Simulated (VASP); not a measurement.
```
CELL_PARAMETERS angstrom
      1.76751    -3.06142     0.00000
      1.76751     3.06142     0.00000
      0.00000     0.00000     5.32486
ATOMIC_POSITIONS crystal
  Mn 0.00000 0.00000 0.50000
  Mn 0.00000 0.00000 0.00000
  As 0.33333 0.66667 0.25000
  As 0.66667 0.33333 0.75000
```
Starting moments (μB, in the order of the record's atoms Mn Mn As As): 2.9 2.9 -0.1 -0.1.

All values below come from PBE GGA, VASP's PBE PAW potentials (set 64) (plane waves; VASP). Run with 500 eV cut-off, 10×10×6 Γ-centred mesh, first-order Methfessel-Paxton smearing of 0.10 eV, potentials Mn_pv As.

Energy and stress use the plane-wave basis of the starting cell.

Problem. The ions, cell shape and volume at an external pressure of 20.0 GPa are relaxed. Predict the relaxed structure.

Solution. 
```
CELL_PARAMETERS angstrom
      1.71849    -2.97651     0.00000
      1.71849     2.97651     0.00000
      0.00000     0.00000     5.23944
ATOMIC_POSITIONS crystal
  Mn 0.00000 0.00000 0.50000
  Mn 0.00000 0.00000 0.00000
  As 0.33333 0.66667 0.25000
  As 0.66667 0.33333 0.75000
```
Space group P6_3/mmc (194), at a tolerance of 0.03 Å. The cell ends with 3.90 μB, on the sites 2.00 2.00 -0.08 -0.08 μB.

Problem. How do energy and volume change from the first to the last step?

Solution. The energy (σ→0) changes by +91.1 meV/atom and the volume by -7.0 %, in 10 ionic steps.

The compound is MnAs in the NiAs type structure. This run relaxes it under an external pressure of 20 GPa. Symmetry was kept, so distortions that lower it aren't found.
